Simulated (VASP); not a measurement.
# Sc7VN8 (Fm-3m) in VASP: further runs

Runs on Sc7VN8. Level: PBE. Tasks: relaxation of cell and atoms.

Program: VASP 6.6.1. These are calculated values, not measurements. Logs are shortened: lines on timing, memory, paths and dates and some standing lists are left out, and cuts for length are marked.

## (1) The structure

It takes space group Fm-3m (No. 225, cubic). Conventional cell: a = 8.802 Å, b = 8.802 Å, c = 8.802 Å, α = 90.00°, β = 90.00°, γ = 90.00°. Around V (site symmetry m-3m) lie 6 N at 2.20 Å. Sc (site symmetry mmm) has 6 N at 2.20 Å as nearest neighbours. Sc (site symmetry m-3m) has 6 N at 2.20 Å as nearest neighbours. Around N (site symmetry -43m) lie 6 Sc at 2.20 Å. N (site symmetry 4mm) is surrounded by 1 V at 2.20 Å and 5 Sc at 2.20 Å.

The cell was built by a generator and needn't be a form met in nature.

## (2) Relaxation of cell and atoms, PBE, collinear spin, ferromagnetic start

INCAR

```
ALGO = Normal
AMIX = 0.2
AMIX_MAG = 0.8
BMIX = 1E-4
BMIX_MAG = 1E-4
EDIFF = 1E-6
EDIFFG = -0.01
ENCUT = 600
GGA = PE
IBRION = 2
ISIF = 3
ISMEAR = 1
ISPIN = 2
KPAR = 8
LASPH = True
LCHARG = False
LMAXMIX = 4
LORBIT = 11
LREAL = False
LWAVE = False
MAGMOM = 2 0 0 0 0 0 0 0 0 0 0 0 0 0 0 0
NELM = 150
NSW = 90
PREC = Accurate
SIGMA = 0.1
```

KPOINTS

```
k-points
0
Gamma
  8 8 8
```

POSCAR

```
Sc7VN8
1.0
   -4.4010000000      4.4010000000      0.0000000000
   -4.4010000000      0.0000000000      4.4010000000
    0.0000000000      4.4010000000      4.4010000000
V Sc N
1 7 8
Direct
    0.0000000000      0.0000000000      0.0000000000
    0.5000000000      0.0000000000      0.0000000000
    0.0000000000      0.5000000000      0.0000000000
    0.0000000000      0.0000000000      0.5000000000
    0.5000000000      0.5000000000      0.0000000000
    0.5000000000      0.0000000000      0.5000000000
    0.0000000000      0.5000000000      0.5000000000
    0.5000000000      0.5000000000      0.5000000000
    0.7500000000      0.7500000000      0.7500000000
    0.2500000000      0.7500000000      0.7500000000
    0.7500000000      0.2500000000      0.7500000000
    0.7500000000      0.7500000000      0.2500000000
    0.2500000000      0.2500000000      0.7500000000
    0.2500000000      0.7500000000      0.2500000000
    0.7500000000      0.2500000000      0.2500000000
    0.2500000000      0.2500000000      0.2500000000
```

Potentials or basis: VASP PAW PBE potentials, release 64 (V_sv, Sc_sv, N).

Command:

```sh
cat potpaw_PBE.64/V_sv/POTCAR potpaw_PBE.64/Sc_sv/POTCAR potpaw_PBE.64/N/POTCAR > POTCAR
mpirun -np 8 vasp_std > vasp.out
```

OUTCAR:

```text
AMIX = 0.2
   AMIX_MAG = 0.8
   EDIFF = 1E-6
   EDIFFG = -0.01
   ENCUT = 600
   GGA = PE
   IBRION = 2
   ISIF = 3
   ISMEAR = 1
   ISPIN = 2
   LASPH = True
   LORBIT = 11
   LREAL = False
   NELM = 150
   NSW = 90
   PREC = Accurate

 ion  position               nearest neighbor table
   1  0.000  0.000  0.000-  10 2.20  11 2.20  12 2.20  13 2.20  14 2.20  15 2.20   2 3.11   3 3.11
                             4 3.11   4 3.11   6 3.11   7 3.11   3 3.11   5 3.11   7 3.11   2 3.11
   2  0.500  0.000  0.000-   9 2.20  11 2.20  12 2.20  13 2.20  14 2.20  16 2.20   1 3.11   5 3.11
                             6 3.11   4 3.11   6 3.11   8 3.11   3 3.11   5 3.11   8 3.11   1 3.11
   3  0.000  0.500  0.000-   9 2.20  10 2.20  12 2.20  13 2.20  15 2.20  16 2.20   1 3.11   5 3.11
                             7 3.11   4 3.11   7 3.11   8 3.11   1 3.11   2 3.11   4 3.11   2 3.11
   4  0.000  0.000  0.500-   9 2.20  10 2.20  11 2.20  14 2.20  15 2.20  16 2.20   1 3.11   6 3.11
                             7 3.11   1 3.11   2 3.11   3 3.11   3 3.11   7 3.11   8 3.11   2 3.11
   5  0.500  0.500  0.000-   9 2.20  10 2.20  11 2.20  14 2.20  15 2.20  16 2.20   2 3.11   3 3.11
                             8 3.11   6 3.11   7 3.11   8 3.11   1 3.11   2 3.11   6 3.11   1 3.11
   6  0.500  0.000  0.500-   9 2.20  10 2.20  12 2.20  13 2.20  15 2.20  16 2.20   2 3.11   4 3.11
                             8 3.11   1 3.11   2 3.11   5 3.11   5 3.11   7 3.11   8 3.11   1 3.11
   7  0.000  0.500  0.500-   9 2.20  11 2.20  12 2.20  13 2.20  14 2.20  16 2.20   3 3.11   4 3.11
                             8 3.11   1 3.11   3 3.11   5 3.11   1 3.11   4 3.11   6 3.11   5 3.11
   8  0.500  0.500  0.500-  10 2.20  11 2.20  12 2.20  13 2.20  14 2.20  15 2.20   5 3.11   6 3.11
                             7 3.11   2 3.11   3 3.11   5 3.11   2 3.11   4 3.11   6 3.11   3 3.11
   9  0.750  0.750  0.750-   2 2.20   3 2.20   4 2.20   5 2.20   6 2.20   7 2.20
  10  0.250  0.750  0.750-   1 2.20   3 2.20   4 2.20   5 2.20   6 2.20   8 2.20
  11  0.750  0.250  0.750-   1 2.20   2 2.20   4 2.20   5 2.20   7 2.20   8 2.20
  12  0.750  0.750  0.250-   1 2.20   2 2.20   3 2.20   6 2.20   7 2.20   8 2.20
  13  0.250  0.250  0.750-   1 2.20   2 2.20   3 2.20   6 2.20   7 2.20   8 2.20
  14  0.250  0.750  0.250-   1 2.20   2 2.20   4 2.20   5 2.20   7 2.20   8 2.20
  15  0.750  0.250  0.250-   1 2.20   3 2.20   4 2.20   5 2.20   6 2.20   8 2.20
  16  0.250  0.250  0.250-   2 2.20   3 2.20   4 2.20   5 2.20   6 2.20   7 2.20

  LATTYP: Found a face centered cubic cell.
 ALAT       =     8.8020000000

  Lattice vectors:

 A1 = (  -4.4010000000,   4.4010000000,   0.0000000000)
 A2 = (  -4.4010000000,   0.0000000000,   4.4010000000)
 A3 = (   0.0000000000,   4.4010000000,   4.4010000000)

Analysis of symmetry for initial positions (statically):
=====================================================================
 Subroutine PRICEL returns:
 Original cell was already a primitive cell.

 Routine SETGRP: Setting up the symmetry group for a
 face centered cubic supercell.

 Subroutine GETGRP returns: Found 48 space group operations
 (whereof 48 operations were pure point group operations)
 out of a pool of 48 trial point group operations.

The static configuration has the point symmetry O_h .

Analysis of symmetry for dynamics (positions and initial velocities):
=====================================================================
 Subroutine PRICEL returns:
 Original cell was already a primitive cell.

 Routine SETGRP: Setting up the symmetry group for a
 face centered cubic supercell.

 Subroutine GETGRP returns: Found 48 space group operations
 (whereof 48 operations were pure point group operations)
 out of a pool of 48 trial point group operations.

The dynamic configuration has the point symmetry O_h .

Analysis of structural, dynamic, and magnetic symmetry:
=====================================================================
 Subroutine PRICEL returns:
 Original cell was already a primitive cell.

 Routine SETGRP: Setting up the symmetry group for a
 face centered cubic supercell.

 Subroutine GETGRP returns: Found 48 space group operations
 (whereof 48 operations were pure point group operations)
 out of a pool of 48 trial point group operations.

The overall configuration has the point symmetry O_h .

 Subroutine INISYM returns: Found 48 space group operations
 (whereof 48 operations are pure point group operations),
 and found     1 'primitive' translations

----------------------------------------------------------------------------------------

                                     Primitive cell

  volume of cell :     170.4842

  direct lattice vectors                    reciprocal lattice vectors
    -4.401000000  4.401000000  0.000000000    -0.113610543  0.113610543 -0.113610543
    -4.401000000  0.000000000  4.401000000    -0.113610543 -0.113610543  0.113610543
     0.000000000  4.401000000  4.401000000     0.113610543  0.113610543  0.113610543

  length of vectors
     6.223953888  6.223953888  6.223953888     0.196779233  0.196779233  0.196779233

  position of ions in fractional coordinates (direct lattice)
     0.000000000  0.000000000  0.000000000
     0.500000000  0.000000000  0.000000000
     0.000000000  0.500000000  0.000000000
     0.000000000  0.000000000  0.500000000
     0.500000000  0.500000000  0.000000000
     0.500000000  0.000000000  0.500000000
[... 8 lines left out ...]
     0.750000000  0.250000000  0.250000000
[... 76 lines left out ...]
   total plane-waves  NPLWV = 125000
   dimension x,y,z NGX =    50 NGY =   50 NGZ =   50
   dimension x,y,z NGXF=   100 NGYF=  100 NGZF=  100
   ions per type =               1   7   8
   NGX,Y,Z   is equivalent  to a cutoff of  13.36, 13.36, 13.36 a.u.
   NGXF,Y,Z  is equivalent  to a cutoff of  26.71, 26.71, 26.71 a.u.
 SYSTEM =  unknown system
   PREC   = accura    normal or accurate (medium, high low for compatibility)
   ISTART =      0    job   : 0-new  1-cont  2-samecut
   ICHARG =      2    charge: 1-file 2-atom 10-const
   ISPIN  =      2    spin polarized calculation?
   LNONCOLLINEAR =      F non collinear calculations
   LSORBIT =      F    spin-orbit coupling
   LASPH  =      T    aspherical Exc in radial PAW
   ENCUT  =  600.0 eV  44.10 Ry    6.64 a.u.  12.43 12.43 12.43*2*pi/ulx,y,z
   NELM   =    150;   NELMIN=  2; NELMDL= -5     # of ELM steps
   EDIFF  = 0.1E-05   stopping-criterion for ELM
   LREAL  =      F    real-space projection
   EDIFFG = -.1E-01   stopping-criterion for IOM
   NSW    =     90    number of steps for IOM
   IBRION =      2    ionic relax: 0-MD 1-quasi-New 2-CG
   NFREE  =      1    steps in history (QN), initial steepest desc. (CG)
   ISIF   =      3    stress and relaxation
   ISYM   =      2    0-nonsym 1-usesym 2-fastsym
   POTIM  = 0.5000    time-step for ionic-motion
   TEBEG  =    0.0;   TEEND  =   0.0 temperature during run
   PSTRESS=    0.0 pullay stress
   NELECT =     130.0000    total number of electrons
   NUPDOWN=      -1.0000    fix difference up-down
   EMIN   =  10.00;   EMAX   =-10.00  energy-range for DOS
   EFERMI =   0.00;   METHOD = LEGACY
   ISMEAR =     1;   SIGMA  =   0.10  broadening in eV -4-tet -1-fermi 0-gaus
   EFERMI_NEDOS =   21; number of points for ismear=-14 and -15
   IALGO  =     38    algorithm
   IMIX   =      4    mixing-type and parameters
     AMIX     =   0.20;   BMIX     =  0.00
     AMIX_MAG =   0.80;   BMIX_MAG =  0.00
  volume/ion in A,a.u.               =      10.66        71.91
  Fermi-wavevector in a.u.,A,eV,Ry     =   1.495643  2.826355 30.435521  2.236948
  Thomas-Fermi vector in A             =   2.607761
   LORBIT       =     11    0 simple, 1 ext, 2 COOP (PROOUT), +10 PAW based schemes
   GGA     = PE    functional components
   LHFCALC =     F    Hartree Fock is set to
   AEXX    =    0.0000 exact exchange contribution
   IVDW    =     0    specifies the selected vdW correction
   LEPSILON=     F    determine dielectric tensor
   LRPA    =     F    only Hartree local field effects (RPA)
 conjugate gradient relaxation of ions
 spin polarized calculation
 Methfessel and Paxton  Order N= 1 SIGMA  =   0.10
  energy-cutoff  :      600.00
  volume of cell :      170.48
 maximum number of plane-waves:      5769
 NGX is ok and might be reduce to    50
   NGX = 25   NGY = 25   NGZ = 25

--------------------------------------- Ionic step        1  -------------------------------------------

 number of electron     129.9999997 magnetization       1.1887159

 Free energy of the ion-electron system (eV)
  ---------------------------------------------------
  ext. energy  EPLUGINS =         0.00000000
  ---------------------------------------------------
  free energy    TOTEN  =      -147.58682138 eV

  energy without entropy =     -147.58258628  energy(sigma->0) =     -147.58540968

------------------------ aborting loop because EDIFF is reached ----------------------------------------

  FORCE on cell =-STRESS in cart. coord.  units (eV):
  Direction    XX          YY          ZZ          XY          YZ          ZX
  --------------------------------------------------------------------------------------
  -------------------------------------------------------------------------------------
  Total       10.3582872     10.3582872     10.3582872      0.0000000      0.0000000      0.0000000
  in kB       97.3451752     97.3451752     97.3451752      0.0000000      0.0000000      0.0000000
  external PRESSURE =      97.3451752 kB  Pullay stress =       0.0000000 kB
[... 337 lines left out ...]
--------------------------------------- Ionic step        8  -------------------------------------------

 number of electron     130.0000023 magnetization       1.0071440

 Free energy of the ion-electron system (eV)
  ---------------------------------------------------
  ext. energy  EPLUGINS =         0.00000000
  ---------------------------------------------------
  free energy    TOTEN  =      -147.96074653 eV

  energy without entropy =     -147.95763466  energy(sigma->0) =     -147.95970924

 E-fermi :   6.7485     XC(G=0): -12.0868

 val. band max:        6.7458949740   @ k =   0.3750   0.1250   0.0000
 cond. band min:       6.7548996786   @ k =   0.3750   0.1250   0.0000
 fundamental gap:      0.0090047046
 Fermi energy:         6.7485177768

 spin component 1

 k-point     1 :       0.0000    0.0000    0.0000
  band No.  band energies     occupation
      1     -58.8986      1.00000
      2     -42.4057      1.00000
      3     -41.9971      1.00000
      4     -41.9294      1.00000
      5     -41.9294      1.00000
      6     -41.9294      1.00000
[... 1909 lines left out ...]
     76       9.7460      0.00000
     77       9.8016      0.00000

 [... further k-points ...]

 spin component 2

 k-point     1 :       0.0000    0.0000    0.0000
  band No.  band energies     occupation
      1     -57.9998      1.00000
      2     -42.3964      1.00000
      3     -41.9940      1.00000
      4     -41.9264      1.00000
      5     -41.9264      1.00000
      6     -41.9264      1.00000
[... 1909 lines left out ...]
     76       9.8393      0.00000
     77       9.8435      0.00000

 [... further k-points ...]

 [bands above 77 left out]

------------------------ aborting loop because EDIFF is reached ----------------------------------------

  FORCE on cell =-STRESS in cart. coord.  units (eV):
  Direction    XX          YY          ZZ          XY          YZ          ZX
  --------------------------------------------------------------------------------------
  -------------------------------------------------------------------------------------
  Total       -0.0073490     -0.0073490     -0.0073490     -0.0000000     -0.0000000      0.0000000
  in kB       -0.0663481     -0.0663481     -0.0663481     -0.0000000     -0.0000000      0.0000000
  external PRESSURE =      -0.0663481 kB  Pullay stress =       0.0000000 kB
[... 31 lines left out ...]
  FREE ENERGIE OF THE ION-ELECTRON SYSTEM (eV)
  ---------------------------------------------------
  free  energy   TOTEN  =      -147.9607465290 eV

  energy  without entropy=     -147.9576346596  energy(sigma->0) =     -147.95970924

 reached required accuracy - stopping structural energy minimisation

 total charge

# of ion       s       p       d       tot
------------------------------------------
    1        2.222   6.226   2.883  11.330
    2        2.212   6.267   1.173   9.652
    3        2.212   6.267   1.173   9.652
    4        2.212   6.267   1.173   9.652
    5        2.212   6.267   1.173   9.652
    6        2.212   6.267   1.173   9.652
[... 8 lines left out ...]
   15        1.244   2.447   0.000   3.692
   16        1.245   2.473   0.000   3.717
--------------------------------------------------
tot         27.645  69.677  11.057 108.379

 magnetization (x)

# of ion       s       p       d       tot
------------------------------------------
    1        0.008   0.009   0.850   0.867
    2        0.001  -0.000   0.004   0.004
    3        0.001  -0.000   0.004   0.004
    4        0.001  -0.000   0.004   0.004
    5        0.001  -0.000   0.004   0.004
    6        0.001  -0.000   0.004   0.004
[... 8 lines left out ...]
   15       -0.000  -0.001   0.000  -0.002
   16        0.000   0.002   0.000   0.003
--------------------------------------------------
tot          0.009   0.000   0.889   0.899
```

Wall time 21 min (8 MPI ranks of AMD EPYC 9R45 (Zen 5), shared host); peak memory 0.92 GiB.

Results:

```yaml
Free_energy: -147.9607 eV
Relaxed_volume: 11.09 Å³/atom
Relaxed_cell: a = 6.308 Å, b = 6.308 Å, c = 6.308 Å, α = 60.00°, β = 60.00°, γ = 60.00°
Space_group_after_relaxing_to_0.05_Å: Fm-3m (No. 225)
Energy_gained_by_relaxing: 23.4 meV/atom
Ionic_steps: 8
Pressure_after_relaxing: 0.0 GPa
Band_gap_on_the_k_mesh: none (metal or under the smearing width)
Net_moment: 1.01 μB per cell
Site_moments: V +0.87; Sc +0.00, +0.01; N +0.00, -0.00 μB
Valence_electrons_inside_the_program's_atomic_spheres: V 11.33; Sc 9.65, 9.55; N 3.72, 3.69
```

The path:
```csv
step,energy change (eV),largest force (eV/Å),pressure (GPa),volume (Å³)
1,0.0000,1.0066,9.73,170.48
2,-0.0849,0.0277,-9.32,186.96
3,-0.3252,0.4284,-1.36,179.06
4,-0.3252,0.4382,-1.15,178.89
5,-0.3681,0.1591,-0.21,177.77
6,-0.3736,0.0159,0.31,177.19
7,-0.3737,0.0153,-0.26,177.69
8,-0.3739,0.0012,-0.01,177.46
```

Final structure:
```yaml
crystal:
  lattice:
    - [-4.46026, 4.46026, 0.00000]
    - [-4.46026, 0.00000, 4.46026]
    - [0.00000, 4.46026, 4.46026]
  atoms:
    - { symbol: V, position: [0.00000, 0.00000, 0.00000] }
    - { symbol: Sc, position: [0.50000, 0.00000, 0.00000] }
    - { symbol: Sc, position: [0.00000, 0.50000, 0.00000] }
    - { symbol: Sc, position: [0.00000, 0.00000, 0.50000] }
    - { symbol: Sc, position: [0.50000, 0.50000, 0.00000] }
    - { symbol: Sc, position: [0.50000, 0.00000, 0.50000] }
    - { symbol: Sc, position: [0.00000, 0.50000, 0.50000] }
    - { symbol: Sc, position: [0.50000, 0.50000, 0.50000] }
    - { symbol: N, position: [0.75000, 0.75000, 0.75000] }
    - { symbol: N, position: [0.24334, 0.75666, 0.75666] }
    - { symbol: N, position: [0.75666, 0.24334, 0.75666] }
    - { symbol: N, position: [0.75666, 0.75666, 0.24334] }
    - { symbol: N, position: [0.24334, 0.24334, 0.75666] }
    - { symbol: N, position: [0.24334, 0.75666, 0.24334] }
    - { symbol: N, position: [0.75666, 0.24334, 0.24334] }
    - { symbol: N, position: [0.25000, 0.25000, 0.25000] }
```

Levels at points of the mesh, in eV from the Fermi level:
Spin up:
```tsv
k point	band 61	band 62	band 63	band 64	band 65	band 66	band 67	band 68	band 69	band 70
(0.00, 0.00, 0.00)	-1.72	-1.32	-1.32	-1.32	-0.76	-0.76	-0.76	0.73	0.73	0.73
(0.50, 0.00, 0.00)	-2.56	-2.56	-2.41	-2.41	-0.10	0.07	0.07	1.55	1.55	1.67
(0.50, 0.50, 0.00)	-1.77	-1.77	-1.67	-1.67	-0.85	0.37	0.47	0.47	1.81	1.86
```
Spin down:
```
           k point  band 62  band 63  band 64  band 65  band 66  band 67
(0.00, 0.00, 0.00)    -1.01    -1.01    -1.01    -0.76    -0.76    -0.76
(0.50, 0.00, 0.00)    -2.53    -2.40    -2.40     0.63     0.82     0.82
(0.50, 0.50, 0.00)    -1.76    -1.62    -1.62    -0.32     0.37     1.26
```

(Continued in part 2 of 2.)
